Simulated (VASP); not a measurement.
# VASP 6.6.1 run: MgS

INCAR

```
NBANDS = 11
IVDW = 12
LWAVE = .FALSE.
LASPH = .TRUE.
LREAL = .FALSE.
LCHARG = .FALSE.
NELM = 120
EDIFF = 1E-7
ALGO = Normal
ISIF = 2
ENCUT = 520
METAGGA = R2SCAN
SIGMA = 0.01
ISMEAR = 0
IBRION = -1
PREC = Accurate
NSW = 0
```

KPOINTS

```
KPOINTS created by Atomic Simulation Environment
0
Gamma
8 8 8
0 0 0
```

POSCAR

```
Mg S
 1.0000000000000000
    -0.0341592472000000    2.7967175917999998    2.7967175917999998
     2.7967175917999998   -0.0341592472000000    2.7967175917999998
     2.7967175917999998    2.7967175917999998   -0.0341592472000000
 Mg  S
   1   1
Cartesian
 -0.0066497604646519 -0.0066497604646519 -0.0066497604646519
  1.3964687445646522  1.3964687445646522  1.3964687445646520
```

The recommended PBE PAW datasets give the neutral cell 8 valence electrons.

Command

```
mpirun -np 1 vasp_std
```

**Question.** How does this run end, and what does it give?

**Answer.** VASP stopped before the first electronic step.

Standard output (part)

```
POSCAR found type information on POSCAR MgS
 POSCAR found :  2 types and       2 ions
|     EEEEEEE  RRRRRR   RRRRRR   OOOOOOO  RRRRRR      ###     ###     ###     |
|     E        R     R  R     R  O     O  R     R     ###     ###     ###     |
|     E        R     R  R     R  O     O  R     R     ###     ###     ###     |
|     EEEEE    RRRRRR   RRRRRR   O     O  RRRRRR       #       #       #      |
|     E        R    R   R    R   O     O  R    R      ###     ###     ###     |
|     EEEEEEE  R     R  R     R  OOOOOOO  R     R     ###     ###     ###     |
|     Unsupported xc functional, please specify VDW_S6, VDW_S8, VDW_A1        |
|     and VDW_A2 in the INCAR file.                                           |
|       ---->  I REFUSE TO CONTINUE WITH THIS SICK JOB ... BYE!!! <----       |
```

Cost: the VASP run behind this (2 atoms in its input) lasted 0.4 s of wall time on one MPI rank of Intel Xeon 6975P-C. The host was shared with other jobs, which can slow a run.
